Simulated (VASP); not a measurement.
## VRe4: core-level shifts

Which atoms of VRe4 bind their core electrons more tightly, and does the hole change the order?

Calculated with VASP 6.6.1; PBEsol, spin-polarised from a ferromagnetic start; plane waves and PAW (Re, V_sv), in the first sound run; inputs show where later runs differ.

## (1) The starting structure

The cell holds 20 atoms: 16 Re and 4 V. Its edges and angles: a = 5.980 Å, b = 5.980 Å, c = 19.980 Å, α = 90.0°, β = 90.0°, γ = 90.0°. It derives from V. Overlayer: added Re, how two layers, both faces. Regions: layer 1, 4 atoms (4 Re); layer 2, 4 atoms (4 Re); layer 3, 4 atoms (4 V); other layers, 8 atoms (8 Re). Vacuum lies along c.

## (2) Relaxation

The free atoms are relaxed first inside the given cell, which is kept (ISIF = 0), since local probes depend on the positions.

Input file INCAR:

```
SYSTEM = VRe4
PREC = Normal
ENCUT = 330
EDIFF = 1E-05
NELM = 100
ISMEAR = 0
SIGMA = 0.1
LREAL = Auto
ALGO = Fast
GGA = PS
NBANDS = 126
ISPIN = 2
MAGMOM = 1 1 1 1 1 1 1 1 1 1 1 1 1 1 1 1 2 2 2 2
LASPH = .TRUE.
LMAXMIX = 4
LORBIT = 11
LWAVE = .FALSE.
LCHARG = .FALSE.
NCORE = 8
IBRION = 2
NSW = 50
ISIF = 0
EDIFFG = -0.05
```

Input file POSCAR:

```
VRe4
1.0
    5.9800000000      0.0000000000      0.0000000000
    0.0000000000      5.9800000000      0.0000000000
    0.0000000000      0.0000000000     19.9800000000
Re V
16 4
Selective dynamics
Direct
    0.0000000000      0.0000000000      0.6496496500  T T T
    0.5000000000      0.0000000000      0.6496496500  T T T
    0.0000000000      0.5000000000      0.6496496500  T T T
    0.5000000000      0.5000000000      0.6496496500  T T T
    0.2500000000      0.2500000000      0.5748248250  T T T
    0.7500000000      0.2500000000      0.5748248250  T T T
    0.2500000000      0.7500000000      0.5748248250  T T T
    0.7500000000      0.7500000000      0.5748248250  T T T
    0.2500000000      0.2500000000      0.4251751750  T T T
    0.7500000000      0.2500000000      0.4251751750  T T T
    0.2500000000      0.7500000000      0.4251751750  T T T
    0.7500000000      0.7500000000      0.4251751750  T T T
    0.0000000000      0.0000000000      0.3503503500  T T T
    0.5000000000      0.0000000000      0.3503503500  T T T
    0.0000000000      0.5000000000      0.3503503500  T T T
    0.5000000000      0.5000000000      0.3503503500  T T T
    0.0000000000      0.0000000000      0.5000000000  F F F
    0.5000000000      0.0000000000      0.5000000000  F F F
    0.0000000000      0.5000000000      0.5000000000  F F F
    0.5000000000      0.5000000000      0.5000000000  F F F
```

Input file KPOINTS:

```
Automatic mesh
0
Gamma
3 3 1
0 0 0
```

The projector-augmented-wave data sets are Re and V_sv (PBE family, release 64).

Launch:

```bash
$ mpirun -np 8 vasp_std
```

What it wrote:

```text
[banner, memory and clock lines left out]
running    8 mpi-ranks, on    1 nodes
 distrk:  each k-point on    8 cores,    1 groups
 distr:  one band on    8 cores,    1 groups

 POSCAR found type information on POSCAR ReV
 POSCAR found :  2 types and      20 ions
|                                                                             |
|           W    W    AA    RRRRR   N    N  II  N    N   GGGG   !!!           |
|           W    W   A  A   R    R  NN   N  II  NN   N  G    G  !!!           |
|           W    W  A    A  R    R  N N  N  II  N N  N  G       !!!           |
|           W WW W  AAAAAA  RRRRR   N  N N  II  N  N N  G  GGG   !            |
|           WW  WW  A    A  R   R   N   NN  II  N   NN  G    G                |
|           W    W  A    A  R    R  N    N  II  N    N   GGGG   !!!           |
|                                                                             |
|     For optimal performance we recommend to set                             |
|       NCORE = 2 up to number-of-cores-per-socket                            |
|     NCORE specifies how many cores store one orbital (NPAR=cpu/NCORE).      |
|     This setting can greatly improve the performance of VASP for DFT.       |
|     The default, NCORE=1 might be grossly inefficient on modern             |
|     multi-core architectures or massively parallel machines. Do your        |
|     Unfortunately you need to use the default for GW and RPA                |
|     calculations (for HF NCORE is supported but not extensively tested      |
|     yet).                                                                   |
|                                                                             |

|                                                                             |
|               ----> ADVICE to this user running VASP <----                  |
|                                                                             |
|     You enforced a specific xc type in the INCAR file but a different       |
|     [... a line on the potential file left out ...]
|     I HOPE YOU KNOW WHAT YOU ARE DOING!                                     |
|                                                                             |

 LDA part: xc-table for (Slater+PW92), standard interpolation
 POSCAR, INCAR and KPOINTS ok, starting setup
 FFT: planning ... GRIDC
 FFT: planning ... GRID_SOFT
 FFT: planning ... GRID
 WAVECAR not read
 entering main loop
       N       E                     dE             d eps       ncg     rms          rms(c)
DAV:   1     0.187172115540E+04    0.18717E+04   -0.54649E+04  2436   0.105E+03
DAV:   2     0.200924952322E+02   -0.18516E+04   -0.16381E+04  2664   0.116E+03
DAV:   3    -0.220860207040E+03   -0.24095E+03   -0.21541E+03  2968   0.419E+02
DAV:   4    -0.250345867013E+03   -0.29486E+02   -0.26676E+02  2760   0.176E+02
DAV:   5    -0.253871719829E+03   -0.35259E+01   -0.33134E+01  2880   0.429E+01    0.127E+02
RMM:   6    -0.237247730900E+03    0.16624E+02   -0.56215E+01  1920   0.434E+01    0.621E+01
RMM:   7    -0.250248468711E+03   -0.13001E+02   -0.31666E+01  1782   0.536E+01    0.508E+01
RMM:   8    -0.255937309179E+03   -0.56888E+01   -0.57299E+01  1967   0.442E+01    0.352E+01
RMM:   9    -0.229672414903E+03    0.26265E+02   -0.12441E+01  1903   0.223E+01    0.137E+01
RMM:  10    -0.229133925831E+03    0.53849E+00   -0.55798E+00  2027   0.579E+00    0.989E+00
RMM:  11    -0.229359949209E+03   -0.22602E+00   -0.14190E+00  2143   0.276E+00    0.102E+01
RMM:  12    -0.225470529321E+03    0.38894E+01   -0.44622E+00  2041   0.614E+00    0.514E+00
RMM:  13    -0.224913549000E+03    0.55698E+00   -0.14404E+00  2060   0.294E+00    0.442E+00
RMM:  14    -0.226860635405E+03   -0.19471E+01   -0.62391E-01  2067   0.207E+00    0.403E+00
RMM:  15    -0.229136625823E+03   -0.22760E+01   -0.93908E-01  1987   0.309E+00    0.301E+00
RMM:  16    -0.231049639505E+03   -0.19130E+01   -0.11121E+00  2061   0.259E+00    0.220E+00
RMM:  17    -0.233585712954E+03   -0.25361E+01   -0.25935E+00  2126   0.287E+00    0.201E+00
RMM:  18    -0.234712700811E+03   -0.11270E+01   -0.11994E+00  2112   0.161E+00    0.127E+00
RMM:  19    -0.234840332667E+03   -0.12763E+00   -0.25986E-01  2122   0.667E-01    0.127E+00
RMM:  20    -0.235027457619E+03   -0.18712E+00   -0.50183E-02  2076   0.511E-01    0.146E+00
RMM:  21    -0.234567787040E+03    0.45967E+00   -0.69665E-01  2171   0.160E+00    0.160E+00
RMM:  22    -0.235415886345E+03   -0.84810E+00   -0.11184E+00  2190   0.185E+00    0.152E+00
RMM:  23    -0.235700697850E+03   -0.28481E+00   -0.36548E-01  2129   0.889E-01    0.144E+00
RMM:  24    -0.235989245363E+03   -0.28855E+00   -0.52121E-01  2214   0.132E+00    0.983E-01
RMM:  25    -0.236211817602E+03   -0.22257E+00   -0.23207E-01  2136   0.705E-01    0.735E-01
RMM:  26    -0.236360574875E+03   -0.14876E+00   -0.83126E-02  2020   0.432E-01    0.717E-01
RMM:  27    -0.236492632273E+03   -0.13206E+00   -0.77636E-02  2068   0.456E-01    0.415E-01
RMM:  28    -0.236572913766E+03   -0.80281E-01   -0.55770E-02  2087   0.374E-01    0.219E-01
RMM:  29    -0.236661181914E+03   -0.88268E-01   -0.31105E-02  2001   0.421E-01    0.456E-01
RMM:  30    -0.236720716110E+03   -0.59534E-01   -0.37802E-02  2075   0.561E-01    0.148E-01
RMM:  31    -0.236746232553E+03   -0.25516E-01   -0.28081E-02  2055   0.314E-01    0.229E-01
RMM:  32    -0.236753788702E+03   -0.75561E-02   -0.47295E-03  1895   0.132E-01    0.160E-01
RMM:  33    -0.236765219453E+03   -0.11431E-01   -0.42064E-03  1860   0.187E-01    0.611E-02
RMM:  34    -0.236772620642E+03   -0.74012E-02   -0.17794E-03  1533   0.716E-02    0.614E-02
RMM:  35    -0.236775215917E+03   -0.25953E-02   -0.85362E-04  1456   0.700E-02    0.639E-02
RMM:  36    -0.236776344272E+03   -0.11284E-02   -0.86084E-04  1623   0.104E-01    0.848E-02
RMM:  37    -0.236776429328E+03   -0.85055E-04   -0.17809E-04  1272   0.819E-02    0.629E-02
RMM:  38    -0.236776467581E+03   -0.38253E-04   -0.11153E-04  1332   0.708E-02    0.602E-02
RMM:  39    -0.236776475373E+03   -0.77921E-05   -0.97922E-05  1219   0.952E-02
   1 F= -.23677648E+03 E0= -.23671816E+03  d E =-.236776E+03  mag=     0.0003
 curvature:   0.00 expect dE= 0.000E+00 dE for cont linesearch  0.000E+00
 trial: gam= 0.00000 g(F)=  0.418E+00 g(S)=  0.000E+00 ort = 0.000E+00 (trialstep = 0.100E+01)
 search vector abs. value=  0.418E+00
 bond charge predicted
       N       E                     dE             d eps       ncg     rms          rms(c)
DAV:   1    -0.236790621256E+03   -0.14154E-01   -0.69114E+01  2272   0.251E+01    0.297E+00
RMM:   2    -0.237177605270E+03   -0.38698E+00   -0.14683E+00  1738   0.125E+01    0.679E+00
RMM:   3    -0.237034756992E+03    0.14285E+00   -0.15875E+00  2014   0.343E+00    0.395E+00
RMM:   4    -0.237070087987E+03   -0.35331E-01   -0.21003E-01  2048   0.991E-01    0.409E+00
RMM:   5    -0.237058175196E+03    0.11913E-01   -0.37756E-02  2048   0.629E-01    0.379E+00
RMM:   6    -0.237075388170E+03   -0.17213E-01   -0.29562E-01  1961   0.276E+00    0.205E+00
RMM:   7    -0.237067908671E+03    0.74795E-02   -0.27855E-02  1890   0.972E-01    0.176E+00
RMM:   8    -0.237045478018E+03    0.22431E-01   -0.21473E-02  1944   0.774E-01    0.136E+00
RMM:   9    -0.237032074080E+03    0.13404E-01   -0.32200E-02  1937   0.811E-01    0.560E-01
RMM:  10    -0.237031993403E+03    0.80677E-04   -0.53043E-03  1891   0.182E-01    0.446E-01
RMM:  11    -0.237031912574E+03    0.80829E-04   -0.90547E-04  1923   0.804E-02    0.365E-01
RMM:  12    -0.237031368615E+03    0.54396E-03   -0.17521E-03  1937   0.201E-01    0.847E-02
RMM:  13    -0.237031325578E+03    0.43037E-04   -0.66304E-04  1862   0.948E-02    0.334E-02
RMM:  14    -0.237031324133E+03    0.14458E-05   -0.98493E-05  1411   0.316E-02
   2 F= -.23703132E+03 E0= -.23699322E+03  d E =-.254849E+00  mag=    -0.0053
 trial-energy change:   -0.254849  1 .order   -0.217149   -0.417916   -0.016382
 step:   1.0259(harm=  1.0408)  dis= 0.04208  next Energy=  -237.031537 (dE=-0.255E+00)
 bond charge predicted
       N       E                     dE             d eps       ncg     rms          rms(c)
DAV:   1    -0.237031473836E+03   -0.14826E-03   -0.46838E-02  2320   0.683E-01    0.120E-01
RMM:   2    -0.237031576368E+03   -0.10253E-03   -0.10265E-03  1602   0.311E-01    0.106E-01
RMM:   3    -0.237031767183E+03   -0.19082E-03   -0.10711E-03  1862   0.121E-01    0.123E-01
RMM:   4    -0.237031668994E+03    0.98190E-04   -0.21893E-04  1568   0.779E-02    0.761E-02
RMM:   5    -0.237031663262E+03    0.57320E-05   -0.32355E-05  1161   0.498E-02
   3 F= -.23703166E+03 E0= -.23699357E+03  d E =-.255188E+00  mag=    -0.0034
 curvature:  -0.45 expect dE=-0.304E-03 dE for cont linesearch -0.355E-08
 trial: gam= 0.00148 g(F)=  0.675E-03 g(S)=  0.000E+00 ort = 0.573E-04 (trialstep = 0.101E+01)
 search vector abs. value=  0.676E-03
 reached required accuracy - stopping structural energy minimisation
```

Run time: 2.1 min. Hardware: 8 MPI ranks of AMD EPYC 7R43, shared host; peak memory 0.96 GiB.

The logs omit lines about the potential files and the build; timing stands in the text.

(Continued in part 2 of 5.)

[Lines on the potential files, build, host, timing and source positions are cut from VASP's logs without a mark.]

[Logs are printed without paths, hosts, clocks, repeated set-up lines and the standing remarks that a program may print on its own settings, such as how far it seeks lower states.]

[Hosts, paths, dates, database ids (printed as entryN), source tags and the programs' standing remarks are cut or masked in the printed files.]
